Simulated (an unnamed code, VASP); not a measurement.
# PtSe2 in two plane-wave programs

Aim: how closely do two programs agree when they are given the same cell, functional and k mesh? The cell is taken from a series of runs on this material, whose earlier steps may have relaxed, scaled, displaced or heated it; both programs get it as it stands.

Program: the unnamed code. Level of theory: plane waves, with VASP 6.6.1 beside it; PBEsol. Results are calculated unless marked as measured.

### Step 1. Starting point

The cell holds 3 atoms: 1 Pt and 2 Se. Its edges and angles: a = 3.700 Å, b = 3.700 Å, c = 29.927 Å, α = 90.0°, β = 90.0°, γ = 120.0°. It derives from PtSe2. Vacuum lies along c.

### Step 2. VASP: zone-centre phonons, PBEsol

Second derivatives magnify differences that forces hide, and they need a tight electronic threshold.

Lines of VASP's logs that name or quote its potential files are left out.

INCAR reads:

```
SYSTEM = PtSe2
PREC = Accurate
ENCUT = 500
EDIFF = 1E-08
NELM = 120
ISMEAR = 0
SIGMA = 0.01
LREAL = .FALSE.
ALGO = Normal
GGA = PS
NBANDS = 17
LASPH = .TRUE.
LORBIT = 11
LWAVE = .FALSE.
LCHARG = .FALSE.
ISIF = 2
IBRION = 8
GGA_COMPAT = .FALSE.
EFERMI = MIDGAP
NELMDL = -8
KPAR = 2
```

POSCAR reads:

```
PtSe2
1.0
    3.7002575371      0.0000000000      0.0000000000
   -1.8501287686      3.2045170277      0.0000000000
    0.0000000000      0.0000000000     29.9272000000
Pt Se
1 2
Direct
    0.0000000000      0.0000000000      0.3341441899
    0.3333333333      0.6666666667      0.3774293408
    0.6666666667      0.3333333333      0.2908590390
```

KPOINTS reads:

```
Automatic mesh
0
Gamma
12 12 1
0 0 0
```

The projector-augmented-wave data sets are Pt and Se (PBE family, release 64).

On the command line:

```console
$ mpirun -np 2 vasp_std
```

Numbers of over 12 decimals in the logs are rounded to 6 here.

Output:

```text
[banner, memory and clock lines left out]
running    2 mpi-ranks, on    1 nodes
 distrk:  each k-point on    1 cores,    2 groups
 distr:  one band on    1 cores,    1 groups

 POSCAR found type information on POSCAR PtSe
 POSCAR found :  2 types and       3 ions
|                                                                             |
|               ----> ADVICE to this user running VASP <----                  |
|                                                                             |
|     You enforced a specific xc type in the INCAR file but a different       |
|     [... a line on the potential file left out ...]
|     I HOPE YOU KNOW WHAT YOU ARE DOING!                                     |
|                                                                             |

 LDA part: xc-table for (Slater+PW92), standard interpolation
 POSCAR, INCAR and KPOINTS ok, starting setup
 FFT: planning ... GRIDC
 FFT: planning ... GRID_SOFT
 FFT: planning ... GRID
 WAVECAR not read
 entering main loop
       N       E                     dE             d eps       ncg     rms          rms(c)
DAV:   1     0.172728906698E+03    0.17273E+03   -0.66168E+03   646   0.871E+02
DAV:   2     0.335402695700E+01   -0.16937E+03   -0.15993E+03  1093   0.155E+02
DAV:   3    -0.163713581120E+02   -0.19725E+02   -0.19476E+02   805   0.681E+01
DAV:   4    -0.167080223120E+02   -0.33666E+00   -0.33589E+00   877   0.104E+01
DAV:   5    -0.167129437012E+02   -0.49214E-02   -0.49199E-02   887   0.120E+00
DAV:   6    -0.167131131938E+02   -0.16949E-03   -0.16949E-03   942   0.205E-01
DAV:   7    -0.167131190206E+02   -0.58269E-05   -0.58269E-05   984   0.310E-02
DAV:   8    -0.167131191011E+02   -0.80465E-07   -0.80438E-07   897   0.296E-03    0.131E+01
DAV:   9    -0.160004558712E+02    0.71266E+00   -0.49584E+00   741   0.202E+01    0.691E+00
DAV:  10    -0.158538609758E+02    0.14659E+00   -0.15080E+00   725   0.118E+01    0.321E+00
DAV:  11    -0.157844117028E+02    0.69449E-01   -0.13510E-01   795   0.373E+00    0.698E-01
DAV:  12    -0.157815577055E+02    0.28540E-02   -0.29229E-02   932   0.133E+00    0.216E-01
DAV:  13    -0.157816447732E+02   -0.87068E-04   -0.11321E-03   829   0.231E-01    0.216E-01
DAV:  14    -0.157817073132E+02   -0.62540E-04   -0.46352E-05   892   0.589E-02    0.214E-01
[...]
DAV:  26    -0.157817962894E+02   -0.21926E-05   -0.66506E-07   818   0.374E-03    0.276E-03
DAV:  27    -0.157817971995E+02   -0.91011E-06   -0.31827E-08   730   0.930E-04    0.157E-03
DAV:  28    -0.157817977713E+02   -0.57183E-06   -0.58853E-08   823   0.114E-03    0.223E-04
DAV:  29    -0.157817980215E+02   -0.25013E-06   -0.22689E-09   696   0.298E-04    0.448E-05
DAV:  30    -0.157817983006E+02   -0.27911E-06   -0.18129E-09   650   0.127E-04    0.436E-05
DAV:  31    -0.157817984191E+02   -0.11851E-06   -0.36692E-10   628   0.102E-04    0.120E-04
DAV:  32    -0.157817984794E+02   -0.60290E-07    0.21249E-10   642   0.651E-05    0.534E-05
DAV:  33    -0.157817984874E+02   -0.79901E-08    0.65326E-10   678   0.527E-05
   1 F= -.15781798E+02 E0= -.15781798E+02  d E =0.000000E+00
 Linear response reoptimize wavefunctions to high precision
DAV:   1    -0.157817984924E+02   -0.50811E-08    0.75299E-10   583   0.225E-05
DAV:   2    -0.157817984924E+02    0.31832E-10    0.77206E-10   741   0.564E-06
 Linear response DOF=           4
 Linear response progress:
  Degree of freedom:   1/  4
       N       E                     dE             d eps       ncg     rms          rms(c)
RMM:   1    -0.252930218849E+00   -0.25293E+00   -0.24606E-01  2701   0.332E+00
RMM:   2    -0.246145756022E+00    0.67845E-02   -0.78609E-03  2269   0.523E-01    0.213E-01
RMM:   3    -0.245882988819E+00    0.26277E-03   -0.51733E-04  2224   0.134E-01    0.127E-01
RMM:   4    -0.246360837050E+00   -0.47785E-03   -0.82684E-04  2322   0.155E-01    0.236E-02
RMM:   5    -0.246336298181E+00    0.24539E-04   -0.57417E-05  2328   0.468E-02    0.965E-03
RMM:   6    -0.246345027608E+00   -0.87294E-05   -0.63033E-06  2439   0.142E-02    0.171E-03
RMM:   7    -0.246330681207E+00    0.14346E-04   -0.13418E-06  2492   0.620E-03    0.119E-03
RMM:   8    -0.246321390392E+00    0.92908E-05   -0.32434E-07  2468   0.240E-03    0.157E-04
RMM:   9    -0.246320235604E+00    0.11548E-05   -0.24004E-07  2626   0.557E-04    0.150E-04
RMM:  10    -0.246320817297E+00   -0.58169E-06   -0.83872E-08  2585   0.242E-04    0.385E-05
RMM:  11    -0.246321174929E+00   -0.35763E-06   -0.40837E-09  2690   0.700E-05    0.135E-05
RMM:  12    -0.246321324364E+00   -0.14943E-06    0.48120E-09  2548   0.396E-05    0.494E-06
RMM:  13    -0.246321346936E+00   -0.22572E-07    0.46378E-09  2720   0.143E-05    0.357E-06
RMM:  14    -0.246321320499E+00    0.26437E-07   -0.16060E-09  2578   0.805E-06    0.111E-06
RMM:  15    -0.246321313920E+00    0.65795E-08    0.46803E-10  2578   0.690E-06    0.199E-07
 first order change of Fermi-energy  -0.10359E-03
 force on displaced ion       1 direction 1 : -16.411   0.000   0.000
 Linear response progress:
  Degree of freedom:   2/  4
       N       E                     dE             d eps       ncg     rms          rms(c)
RMM:   1    -0.293234902908E+00   -0.29323E+00   -0.24899E-01  1237   0.334E+00
RMM:   2    -0.285663297244E+00    0.75716E-02   -0.80681E-03  1025   0.566E-01    0.222E-01
RMM:   3    -0.285339382919E+00    0.32391E-03   -0.88845E-04  1097   0.165E-01    0.128E-01
RMM:   4    -0.285687334167E+00   -0.34795E-03   -0.65413E-04  1133   0.137E-01    0.426E-02
RMM:   5    -0.285787140232E+00   -0.99806E-04   -0.81510E-05  1139   0.443E-02    0.174E-02
RMM:   6    -0.285775732309E+00    0.11408E-04   -0.49763E-05  1125   0.357E-02    0.426E-03
RMM:   7    -0.285769244656E+00    0.64877E-05   -0.35148E-06  1129   0.107E-02    0.191E-03
RMM:   8    -0.285744380693E+00    0.24864E-04   -0.16730E-07  1154   0.228E-03    0.399E-04
RMM:   9    -0.285746673084E+00   -0.22924E-05   -0.18347E-08  1148   0.518E-04    0.187E-04
RMM:  10    -0.285746272754E+00    0.40033E-06   -0.19963E-08  1156   0.409E-04    0.812E-05
RMM:  11    -0.285746080585E+00    0.19217E-06   -0.28453E-08  1170   0.278E-04    0.781E-05
RMM:  12    -0.285746389279E+00   -0.30869E-06   -0.25172E-08  1177   0.188E-04    0.456E-05
RMM:  13    -0.285746791608E+00   -0.40233E-06   -0.19304E-07  1220   0.180E-04    0.290E-05
RMM:  14    -0.285746589313E+00    0.20230E-06   -0.14684E-07  1211   0.111E-04    0.116E-05
RMM:  15    -0.285746501388E+00    0.87925E-07   -0.12965E-08  1224   0.482E-05    0.796E-06
RMM:  16    -0.285746467803E+00    0.33585E-07    0.40466E-08  1253   0.564E-05    0.533E-06
RMM:  17    -0.285746482990E+00   -0.15187E-07   -0.61336E-08  1229   0.248E-05    0.359E-06
RMM:  18    -0.285746522295E+00   -0.39305E-07   -0.42994E-08  1225   0.168E-05    0.142E-06
RMM:  19    -0.285746517386E+00    0.49085E-08   -0.18926E-08  1097   0.741E-06    0.605E-07
 first order change of Fermi-energy   0.41192E-03
 force on displaced ion       1 direction 3 :  -0.000   0.000 -17.158
 Linear response progress:
  Degree of freedom:   3/  4
       N       E                     dE             d eps       ncg     rms          rms(c)
RMM:   1    -0.757489477389E-01   -0.75749E-01    0.60481E-02  6044   0.151E+00
RMM:   2    -0.749135399152E-01    0.83541E-03   -0.24332E-03  4013   0.251E-01    0.110E-01
RMM:   3    -0.749031724771E-01    0.10367E-04   -0.94117E-05  4121   0.523E-02    0.632E-02
RMM:   4    -0.749350294396E-01   -0.31857E-04   -0.26231E-05  4377   0.349E-02    0.574E-03
RMM:   5    -0.749237763262E-01    0.11253E-04    0.37337E-07  4517   0.591E-03    0.200E-03
RMM:   6    -0.749174685434E-01    0.63078E-05   -0.18973E-07  4532   0.222E-03    0.396E-04
RMM:   7    -0.749185852948E-01   -0.11168E-05   -0.13229E-07  4568   0.732E-04    0.114E-04
RMM:   8    -0.749186692281E-01   -0.83933E-07   -0.92656E-08  4655   0.184E-04    0.574E-05
RMM:   9    -0.749186314216E-01    0.37807E-07   -0.36771E-08  4536   0.750E-05    0.290E-05
RMM:  10    -0.749186194669E-01    0.11955E-07   -0.25970E-08  4468   0.582E-05    0.652E-06
RMM:  11    -0.749186367646E-01   -0.17298E-07   -0.43095E-08  4766   0.162E-05    0.357E-06
RMM:  12    -0.749186554403E-01   -0.18676E-07   -0.18331E-08  4449   0.101E-05    0.144E-06
RMM:  13    -0.749186609239E-01   -0.54837E-08   -0.22525E-08  4421   0.676E-06    0.418E-07
 first order change of Fermi-energy   0.21419E-03
 force on displaced ion       2 direction 1 :  -8.741  -0.000   0.000
 Linear response progress:
  Degree of freedom:   4/  4
       N       E                     dE             d eps       ncg     rms          rms(c)
RMM:   1    -0.116255603240E+00   -0.11626E+00    0.54735E-02  1476   0.146E+00
RMM:   2    -0.115068305828E+00    0.11873E-02   -0.23002E-03  1052   0.256E-01    0.174E-01
RMM:   3    -0.114869115560E+00    0.19919E-03   -0.18044E-04  1161   0.617E-02    0.108E-01
RMM:   4    -0.114775661658E+00    0.93454E-04   -0.15418E-04  1165   0.613E-02    0.250E-02
RMM:   5    -0.114772178742E+00    0.34829E-05   -0.24748E-05  1159   0.246E-02    0.826E-03
RMM:   6    -0.114793459660E+00   -0.21281E-04   -0.15531E-06  1142   0.718E-03    0.295E-03
RMM:   7    -0.114799335283E+00   -0.58756E-05   -0.18193E-07  1172   0.257E-03    0.879E-04
RMM:   8    -0.114800734920E+00   -0.13996E-05   -0.36860E-08  1168   0.102E-03    0.523E-04
RMM:   9    -0.114802333648E+00   -0.15987E-05   -0.13848E-08  1167   0.946E-04    0.277E-04
RMM:  10    -0.114805998592E+00   -0.36649E-05   -0.37355E-08  1143   0.518E-04    0.192E-04
RMM:  11    -0.114809917413E+00   -0.39188E-05   -0.85344E-08  1181   0.573E-04    0.810E-05
RMM:  12    -0.114810885862E+00   -0.96845E-06   -0.11269E-07  1233   0.309E-04    0.462E-05
RMM:  13    -0.114811156498E+00   -0.27064E-06   -0.35634E-07  1204   0.170E-04    0.281E-05
RMM:  14    -0.114811266003E+00   -0.10950E-06   -0.35704E-07  1259   0.166E-04    0.125E-05
RMM:  15    -0.114811298544E+00   -0.32541E-07    0.10264E-07  1245   0.651E-05    0.726E-06
RMM:  16    -0.114811325410E+00   -0.26866E-07   -0.24180E-08  1245   0.448E-05    0.377E-06
RMM:  17    -0.114811340542E+00   -0.15132E-07    0.14651E-08  1196   0.258E-05    0.225E-06
RMM:  18    -0.114811353713E+00   -0.13171E-07   -0.71597E-09  1181   0.189E-05    0.139E-06
RMM:  19    -0.114811361092E+00   -0.73793E-08    0.11097E-09  1112   0.121E-05    0.610E-07
 first order change of Fermi-energy   0.27845E+00
 force on displaced ion       2 direction 3 :  -0.000   0.000 -10.403
 Linear response finished
```

OUTCAR, selected parts (step 2):

```text
ion  position               nearest neighbor table
   1  0.000  0.000  0.334-   2 2.50   3 2.50   2 2.50   3 2.50   2 2.50   3 2.50
   2  0.333  0.667  0.377-   1 2.50   1 2.50   1 2.50
   3  0.667  0.333  0.291-   1 2.50   1 2.50   1 2.50

  LATTYP: Found a hexagonal cell.
 ALAT       =     3.7002575371
 C/A-ratio  =     8.0878694793

 Subroutine GETGRP returns: Found 12 space group operations
 (whereof  6 operations were pure point group operations)

The static configuration has the point symmetry C_3v.
 The point group associated with its full space group is D_3d.

 Found     19 irreducible k-points:

   k-points           NKPTS =     19   k-points in BZ     NKDIM =     19   number of bands    NBANDS=     17

   dimension x,y,z NGX =    28 NGY =   28 NGZ =  224
   dimension x,y,z NGXF=    56 NGYF=   56 NGZF=  448

   ENCUT  =  500.0 eV  36.75 Ry    6.06 a.u.   6.75  6.75 54.56*2*pi/ulx,y,z

   NELECT =      22.0000    total number of electrons

 k-points in reciprocal lattice and weights: Automatic mesh
   0.00000000  0.00000000  0.00000000       0.007
   0.08333333  0.00000000  0.00000000       0.042
   0.16666667  0.00000000  0.00000000       0.042
   0.25000000  0.00000000  0.00000000       0.042
   0.33333333  0.00000000  0.00000000       0.042
   0.41666667  0.00000000  0.00000000       0.042
   0.50000000  0.00000000  0.00000000       0.021
   0.08333333  0.08333333  0.00000000       0.042
   0.16666667  0.08333333  0.00000000       0.083
[...]
0.33333333  0.25000000  0.00000000       0.083
   0.33333333  0.33333333  0.00000000       0.014

 average (electrostatic) potential at core
       1 -77.7545       2 -61.7162       3 -61.7162

  Total        0.0244354      0.0244354      0.0163351     -0.0000000      0.0000000      0.0000000
  in kB        0.1103240      0.1103240      0.0737518     -0.0000000      0.0000000      0.0000000
  external PRESSURE =       0.0981332 kB  Pullay stress =       0.0000000 kB

  energy-cutoff  :      500.00
  volume of cell :      354.86
      direct lattice vectors                 reciprocal lattice vectors
     3.700257537  0.000000000  0.000000000     0.270251460  0.156029753  0.000000000
    -1.850128769  3.204517028  0.000000000     0.000000000  0.312059506  0.000000000
     0.000000000  0.000000000 29.927200000     0.000000000  0.000000000  0.033414419

 POSITION                                       TOTAL-FORCE (eV/Angst)
 -----------------------------------------------------------------------------------
      0.00000      0.00000     10.00000        -0.000000     -0.000000     -0.000000
     -0.00000      2.13634     11.29540         0.000000     -0.000000      0.011753
      1.85013      1.06817      8.70460        -0.000000      0.000000     -0.011753
 -----------------------------------------------------------------------------------
    total drift:                               -0.000000      0.000000     -0.000038

 Eigenvectors and eigenvalues of the dynamical matrix
 ----------------------------------------------------

   1 f  =    6.929565 THz    43.539744 2PiTHz  231.145424 cm-1    28.658367 meV
             X         Y         Z           dx          dy          dz
      0.000000  0.000000 10.000000     0.000000    0.000000    0.669072
     -0.000000  2.136345 11.295403    -0.000000   -0.000000   -0.525520
      1.850129  1.068172  8.704597    -0.000000   -0.000000   -0.525520

   2 f  =    6.777568 THz    42.584717 2PiTHz  226.075341 cm-1    28.029757 meV
             X         Y         Z           dx          dy          dz
      0.000000  0.000000 10.000000    -0.344684    0.573397    0.000000
     -0.000000  2.136345 11.295403     0.270767   -0.450433   -0.000000
      1.850129  1.068172  8.704597     0.270767   -0.450433   -0.000000

   3 f  =    6.777568 THz    42.584717 2PiTHz  226.075341 cm-1    28.029757 meV
             X         Y         Z           dx          dy          dz
      0.000000  0.000000 10.000000     0.573397    0.344684   -0.000000
     -0.000000  2.136345 11.295403    -0.450433   -0.270767    0.000000
      1.850129  1.068172  8.704597    -0.450433   -0.270767    0.000000

   4 f  =    6.154180 THz    38.667850 2PiTHz  205.281332 cm-1    25.451630 meV
             X         Y         Z           dx          dy          dz
      0.000000  0.000000 10.000000    -0.000000   -0.000000    0.000000
     -0.000000  2.136345 11.295403     0.000000    0.000000   -0.707107
      1.850129  1.068172  8.704597    -0.000000   -0.000000    0.707107

   5 f  =    5.360625 THz    33.681801 2PiTHz  178.811209 cm-1    22.169754 meV
             X         Y         Z           dx          dy          dz
      0.000000  0.000000 10.000000    -0.000000   -0.000000    0.000000
     -0.000000  2.136345 11.295403    -0.364306    0.606037   -0.000000
      1.850129  1.068172  8.704597     0.364306   -0.606037    0.000000

   6 f  =    5.360625 THz    33.681801 2PiTHz  178.811209 cm-1    22.169754 meV
             X         Y         Z           dx          dy          dz
      0.000000  0.000000 10.000000     0.000000   -0.000000   -0.000000
     -0.000000  2.136345 11.295403     0.606037    0.364306    0.000000
      1.850129  1.068172  8.704597    -0.606037   -0.364306   -0.000000

   7 f/i=    0.001543 THz     0.009692 2PiTHz    0.051454 cm-1     0.006379 meV
             X         Y         Z           dx          dy          dz
      0.000000  0.000000 10.000000    -0.432960    0.604114   -0.000000
     -0.000000  2.136345 11.295403    -0.275578    0.384516   -0.000000
      1.850129  1.068172  8.704597    -0.275578    0.384516   -0.000000

   8 f/i=    0.001543 THz     0.009692 2PiTHz    0.051454 cm-1     0.006379 meV
             X         Y         Z           dx          dy          dz
      0.000000  0.000000 10.000000     0.604114    0.432960    0.000000
     -0.000000  2.136345 11.295403     0.384516    0.275578    0.000000
      1.850129  1.068172  8.704597     0.384516    0.275578    0.000000

   9 f/i=    0.002038 THz     0.012805 2PiTHz    0.067982 cm-1     0.008429 meV
             X         Y         Z           dx          dy          dz
      0.000000  0.000000 10.000000    -0.000000   -0.000000    0.743197
     -0.000000  2.136345 11.295403    -0.000000   -0.000000    0.473106
      1.850129  1.068172  8.704597    -0.000000   -0.000000    0.473106

 ELASTIC MODULI CONTR FROM IONIC RELAXATION (kBar)
 Direction    XX          YY          ZZ          XY          YZ          ZX
 --------------------------------------------------------------------------------
 XX        -168.4805    -87.4610   -153.8818      0.0000     76.2832     -0.0000
 YY         -87.4610   -168.4805   -153.8818      0.0000    -76.2832      0.0000
 ZZ        -153.8818   -153.8818   -185.0392      0.0000     -0.0000      0.0000
 XY           0.0000      0.0000      0.0000    -40.5098      0.0000     72.7046
 YZ          76.2832    -76.2832     -0.0000      0.0000   -143.6475      0.0000
 ZX          -0.0000      0.0000      0.0000     72.7046      0.0000   -130.4861
 --------------------------------------------------------------------------------
```

(Continued in part 2 of 2.)

[Lines on the potential files, build, host, timing and source positions are cut from VASP's logs without a mark.]

[Logs are printed without paths, hosts, clocks, repeated set-up lines and the standing remarks that a program may print on its own settings, such as how far it seeks lower states.]

[Hosts, paths, dates, database ids (printed as entryN), source tags and the programs' standing remarks are cut or masked in the printed files.]

[VASP runs that did not converge can be left out without a line of their own.]
